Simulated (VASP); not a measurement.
Consider the following.

```
Ge62Sb
1.0
   11.56740     0.00000     0.00000
    0.00000    11.56740     0.00000
    0.00000     0.00000    11.56740
Ge Sb
62 1
Direct
  0.50000   0.00000   0.00000
  0.62500   0.12500   0.12500
  0.75000   0.25000   0.00000
  0.87500   0.37500   0.12500
  0.75000   0.00000   0.25000
  0.87500   0.12500   0.37500
  0.00000   0.00000   0.00000
  0.12500   0.12500   0.12500
  0.25000   0.25000   0.00000
  0.37500   0.37500   0.12500
  0.50000   0.50000   0.00000
  0.62500   0.62500   0.12500
  0.75000   0.75000   0.00000
  0.87500   0.87500   0.12500
  0.25000   0.00000   0.25000
  0.37500   0.12500   0.37500
  0.49925   0.24703   0.24732
  0.74732   0.50312   0.25167
  0.87500   0.62500   0.37500
  0.50000   0.00000   0.50000
  0.62500   0.12500   0.62500
  0.74624   0.24782   0.49583
  0.87500   0.37500   0.62500
  0.75000   0.00000   0.75000
  0.87500   0.12500   0.87500
  0.00000   0.50000   0.00000
  0.12500   0.62500   0.12500
  0.25000   0.75000   0.00000
  0.37500   0.87500   0.12500
  0.00000   0.25000   0.25000
  0.12500   0.37500   0.37500
  0.25000   0.50000   0.25000
  0.37500   0.62500   0.37500
  0.50000   0.75000   0.25000
  0.62500   0.87500   0.37500
  0.00000   0.00000   0.50000
  0.12500   0.12500   0.62500
  0.25000   0.25000   0.50000
  0.37500   0.37500   0.62500
  0.62500   0.62500   0.62500
  0.75000   0.75000   0.50000
  0.87500   0.87500   0.62500
  0.25000   0.00000   0.75000
  0.37500   0.12500   0.87500
  0.50000   0.25000   0.75000
  0.62500   0.37500   0.87500
  0.75000   0.50000   0.75000
  0.87500   0.62500   0.87500
  0.00000   0.75000   0.25000
  0.12500   0.87500   0.37500
  0.00000   0.50000   0.50000
  0.12500   0.62500   0.62500
  0.25000   0.75000   0.50000
  0.37500   0.87500   0.62500
  0.00000   0.25000   0.75000
  0.12500   0.37500   0.87500
  0.25000   0.50000   0.75000
  0.37500   0.62500   0.87500
  0.50000   0.75000   0.75000
  0.62500   0.87500   0.87500
  0.00000   0.75000   0.75000
  0.12500   0.87500   0.87500
  0.49751   0.50113   0.49692
```

These are PBE GGA, VASP's PBE PAW potentials (set 64) (plane waves; VASP) values and carry that method's errors. Settings: PREC = Normal, LREAL = Auto, ISYM = 0, EDIFF = 1E-5, 400 eV cut-off, 1×1×1 Γ-centred mesh, Gaussian smearing of 0.050 eV, potentials Ge Sb. Starting moments (MAGMOM): 63*0.0159. The cell's moment is fixed (NUPDOWN = 1).

The supercell is sampled at Γ alone, which is coarse: total energies, pressure and levels can be off, energies of defects by several tenths of an eV.

The ions are relaxed. Predict the relaxed structure.

```
Ge62Sb
1.0
   11.56740     0.00000     0.00000
    0.00000    11.56740     0.00000
    0.00000     0.00000    11.56740
Ge Sb
62 1
Direct
  0.49801   0.00156   0.00125
  0.62584   0.12673   0.12683
  0.74922   0.25082   0.00050
  0.87287   0.37427   0.12716
  0.74928   0.00020   0.25059
  0.87273   0.12705   0.37398
  0.99998   0.99970   0.99952
  0.12411   0.12497   0.12473
  0.25008   0.24822   0.00064
  0.37711   0.37481   0.12585
  0.50072   0.49927   0.00017
  0.62489   0.62281   0.12618
  0.75165   0.74951   0.00081
  0.87506   0.87544   0.12471
  0.25003   0.00107   0.24815
  0.37710   0.12589   0.37499
  0.50422   0.25507   0.25517
  0.74400   0.49528   0.25582
  0.87365   0.62274   0.37500
  0.50061   0.99994   0.49931
  0.62481   0.12625   0.62237
  0.74373   0.25597   0.49466
  0.87353   0.37491   0.62223
  0.75152   0.00131   0.74947
  0.87490   0.12507   0.87550
  0.99820   0.50186   0.00150
  0.12507   0.62492   0.12472
  0.24918   0.75061   0.99993
  0.37482   0.87491   0.12470
  0.99946   0.25075   0.25076
  0.12558   0.37460   0.37450
  0.24910   0.49964   0.24939
  0.37200   0.62793   0.37080
  0.50008   0.75110   0.24947
  0.62539   0.87443   0.37454
  0.99825   0.00170   0.50177
  0.12507   0.12500   0.62483
  0.24909   0.24965   0.49959
  0.37211   0.37102   0.62783
  0.62904   0.62793   0.62774
  0.75049   0.75112   0.49969
  0.87507   0.87498   0.62504
  0.24909   0.00003   0.75049
  0.37485   0.12487   0.87454
  0.50032   0.24959   0.75079
  0.62541   0.37450   0.87450
  0.75031   0.49952   0.75069
  0.87497   0.62487   0.87454
  0.99885   0.74947   0.24819
  0.12403   0.87565   0.37459
  0.99979   0.49928   0.49915
  0.12353   0.62450   0.62453
  0.24863   0.75105   0.50310
  0.37516   0.87615   0.62454
  0.99861   0.24832   0.74925
  0.12394   0.37465   0.87539
  0.24868   0.50320   0.75119
  0.37531   0.62447   0.87632
  0.49662   0.75108   0.75116
  0.62526   0.87564   0.87542
  0.99987   0.75067   0.75058
  0.12510   0.87480   0.87471
  0.51932   0.48075   0.48064
``` The cell ends with 1.00 μB, on the first 30 sites 0.01 0.01 0.01 0.01 0.01 0.01 0.00 0.01 0.01 0.01 0.00 0.01 0.01 0.01 0.01 0.01 0.01 0.01 0.01 0.00 0.01 0.01 0.01 0.01 0.01 0.01 0.01 0.01 0.01 0.01 μB.

How much energy does the relaxation gain?

The energy (σ→0) changes by -9.5 meV/atom, in 16 ionic steps.

```csv
step,E(σ→0) (eV),max force (eV/Å),pressure (GPa),volume (Å³)
1,-273.1983,1.966,2.00,1547.77
2,-273.6074,0.922,1.88,1547.77
3,-273.6728,0.559,1.82,1547.77
4,-273.6732,0.576,1.83,1547.77
5,-273.7228,0.361,1.79,1547.77
6,-273.7389,0.253,1.76,1547.77
7,-273.7391,0.257,1.76,1547.77
8,-273.7563,0.189,1.73,1547.77
9,-273.7654,0.146,1.69,1547.77
10,-273.7782,0.092,1.66,1547.77
11,-273.7814,0.079,1.64,1547.77
12,-273.7887,0.058,1.60,1547.77
13,-273.7909,0.091,1.58,1547.77
14,-273.7949,0.045,1.55,1547.77
15,-273.7949,0.046,1.54,1547.77
16,-273.7961,0.019,1.53,1547.77
```

The cell is a supercell with a defect, built from Ge (diamond): Sb_Ge-vac_Ge.
